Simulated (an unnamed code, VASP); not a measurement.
# Hf9Mo4S8O18 (amorphous HfO2 against MoS2, 10.6 A) in two plane-wave programs, part 2 of 2

Wanted: the spread between two codes on one cell, functional and k mesh. Of the first pair: The structure shown is the start of the unnamed-code relaxation below; VASP solves that cell, so the two are compared at the walk's first step.

VASP 6.6.1 and the unnamed code.

So far. Step 3 (VASP: single point, PBE with D3(BJ), start cell, pair 1): The run ends at a pressure of -4.15 GPa, with forces up to 0.68 eV/Å.

### 5. The unnamed code: relaxation, PBE with D3(BJ)

This run makes the geometry at which the two programs are then compared. The cell compared in this pair holds 1777.57 Å³, against 1852.52 Å³ for the pair before.

The structure compared here is the end of the unnamed-code relaxation.

This is the run of step 2 again, met here at its other cell.

### 6. VASP: single point, PBE with D3(BJ), cell relaxed in part, pair 2

The same cell, functional, mesh and smearing now go to VASP, with its own data sets.

INCAR

```
SYSTEM = Hf9Mo4S8O18
PREC = Accurate
ENCUT = 600
EDIFF = 1E-06
NELM = 120
ISMEAR = -1
SIGMA = 0.025
LREAL = Auto
ALGO = Normal
GGA = PE
IVDW = 12
NBANDS = 544
LASPH = .TRUE.
LORBIT = 11
LWAVE = .FALSE.
LCHARG = .FALSE.
ISIF = 2
GGA_COMPAT = .FALSE.
EFERMI = MIDGAP
NCORE = 4
```

POSCAR

```
Hf9Mo4S8O18
1.0
    9.5400000000      0.0000000000      0.0000000000
    0.0000000000     11.0158400000      0.0000000000
    0.0000000000      0.0000000000     16.9145900000
Mo S Hf O
12 24 27 54
Direct
    0.9818800000      0.0263900000      0.1403000000
    0.1523700000      0.2747000000      0.1451200000
    0.9829500000      0.5254500000      0.1427100000
    0.1470400000      0.7752500000      0.1386100000
    0.3172400000      0.0229500000      0.1394800000
    0.4832000000      0.2751600000      0.1441600000
    0.3163700000      0.5251100000      0.1439500000
    0.4809600000      0.7734600000      0.1379000000
    0.6501300000      0.0259400000      0.1393400000
    0.8159300000      0.2765500000      0.1425600000
    0.6481500000      0.5253800000      0.1402000000
    0.8133900000      0.7735400000      0.1377300000
    0.1526500000      0.1027500000      0.2335300000
    0.1504700000      0.1108100000      0.0494200000
    0.9824600000      0.3585400000      0.2355400000
    0.9875900000      0.3568400000      0.0527600000
    0.1496400000      0.6130200000      0.2342600000
    0.1498800000      0.6052200000      0.0494700000
    0.9752100000      0.8577300000      0.2300300000
    0.9805400000      0.8596300000      0.0466200000
    0.4836700000      0.1055400000      0.2323400000
    0.4830000000      0.1101200000      0.0487500000
    0.3181200000      0.3586600000      0.2376400000
    0.3179500000      0.3580300000      0.0531900000
    0.4839800000      0.6101000000      0.2336100000
    0.4789300000      0.6041600000      0.0482800000
    0.3145400000      0.8536000000      0.2280600000
    0.3138800000      0.8568600000      0.0454500000
    0.8156900000      0.1080600000      0.2322900000
    0.8169200000      0.1123600000      0.0486100000
[... 81 atom lines left out ...]
    0.1267700000      0.8420200000      0.3799800000
    0.8623200000      0.4099900000      0.7725500000
    0.1986500000      0.1081700000      0.6374200000
    0.3919200000      0.9535800000      0.3646800000
    0.1505200000      0.6833900000      0.5269300000
    0.9523100000      0.0943800000      0.7017900000
```

KPOINTS

```
Automatic mesh
0
Gamma
1 1 1
0 0 0
```

The projector-augmented-wave data sets are Mo_sv, S, Hf_pv and O (PBE family, release 64).

Run with:

```
$ mpirun -np 16 vasp_gam
```

The program printed:

```text
[... set-up lines as in an earlier step ...]
 entering main loop
       N       E                     dE             d eps       ncg     rms          rms(c)
DAV:   1     0.104919329236E+05    0.10492E+05   -0.61756E+05  1104   0.192E+03
DAV:   2    -0.229908964555E+03   -0.10722E+05   -0.10326E+05  1288   0.503E+02
DAV:   3    -0.121105637989E+04   -0.98115E+03   -0.97190E+03  1320   0.133E+02
DAV:   4    -0.123880906651E+04   -0.27753E+02   -0.27604E+02  1280   0.227E+01
[...]
DAV:  21    -0.106307935239E+04   -0.43746E-05   -0.57995E-06  1016   0.469E-03    0.829E-03
DAV:  22    -0.106307935354E+04   -0.11480E-05   -0.24516E-06   872   0.378E-03    0.416E-03
DAV:  23    -0.106307935395E+04   -0.41007E-06   -0.95288E-07   720   0.221E-03
   1 F= -.10933115E+04 E0= -.10933115E+04  d E =-.784318E-12
```

Parts of OUTCAR (step 6):

```text
  FREE ENERGIE OF THE ION-ELECTRON SYSTEM (eV)
  ---------------------------------------------------
  free  energy   TOTEN  =     -1093.3114562979 eV

  energy  without entropy=    -1093.3114562979  energy(sigma->0) =    -1093.31145630
```

The run ends at a pressure of -4.21 GPa, with forces up to 0.20 eV/Å.

### 7. Differences

What differs besides the data sets and the points named for the pairs above, as far as they apply: the data sets hold 1338 valence electrons in the unnamed code (on its default PAW (the set named soft_2) files) and 906 in VASP; the cutoff is 420 eV in the unnamed code and 600 eV in VASP (PREC = Accurate, projectors in real space). Total energies have different zeros and are not compared.

Compared:

```
              quantity  unnamed  VASP  difference
        pressure (GPa)   -2.67  -4.21       +1.55
gap on the k mesh (eV)   1.454  1.467      -0.013
```

Forces on 7 of the 117 atoms, those with the largest forces and the largest differences (eV/Å; atoms numbered as in POSCAR):

```
atom         unnamed x, y, z            VASP x, y, z
Hf46   0.015, -0.021, -0.008    0.120, -0.107, 0.082
Hf49  -0.008, -0.008, -0.011    -0.122, 0.033, 0.122
Hf51     0.000, 0.000, 0.039     0.076, 0.026, 0.184
Hf52     0.006, 0.062, 0.001     0.055, 0.160, 0.000
Hf60  -0.023, -0.017, -0.020    0.152, -0.056, 0.048
 O81     0.002, 0.008, 0.003  -0.041, -0.024, -0.153
 O90     0.014, 0.012, 0.013    0.025, 0.071, -0.151
```

The forces differ by 47 meV/Å r.m.s., where the r.m.s. force is 0.012 eV/Å in the unnamed code and 0.050 eV/Å in VASP: the atoms lie near their places of rest in the unnamed code, so a percentage would say little (all taken over all components). A gap on the mesh is an upper bound, since the band edges may lie between its points; neither run holds spin-orbit coupling, which can move the band edges of a compound of Hf.

### 8. Outcome

```
r.m.s. force difference (single point, PBE with D3(BJ), start cell, pair 1)           : 47 meV/Å
r.m.s. force difference (single point, PBE with D3(BJ), cell relaxed in part, pair 2) : 47 meV/Å
difference in pressure (single point, PBE with D3(BJ), cell relaxed in part, pair 2)  : 1.5 GPa
```

In words: The r.m.s. force difference is 47 meV/Å (single point, PBE with D3(BJ), cell relaxed in part, pair 2), beyond the 12 meV/Å picked in this series as the mark of a large difference. The data sets hold unlike numbers of valence electrons (1338 in the unnamed code and 906 in VASP), so part of the differences may come from the potentials. What causes the difference of the single point, PBE with D3(BJ), start cell, pair 1 pair stays open here. By the marks of this series, far apart in the single point, PBE with D3(BJ), cell relaxed in part, pair 2 pair: the r.m.s. force difference, 47 meV/Å and the difference in pressure, 1.5 GPa. What causes the difference of the single point, PBE with D3(BJ), cell relaxed in part, pair 2 pair stays open here. How closely two codes agree says nothing of how well the functional describes the real material.

[Lines on the potential files, build, host, timing and source positions are cut from VASP's logs without a mark.]

[Logs are printed without paths, hosts, clocks, repeated set-up lines and the standing remarks that a program may print on its own settings, such as how far it seeks lower states.]

[Hosts, paths, dates, database ids (printed as entryN), source tags and the programs' standing remarks are cut or masked in the printed files.]

[VASP runs that did not converge can be left out without a line of their own.]
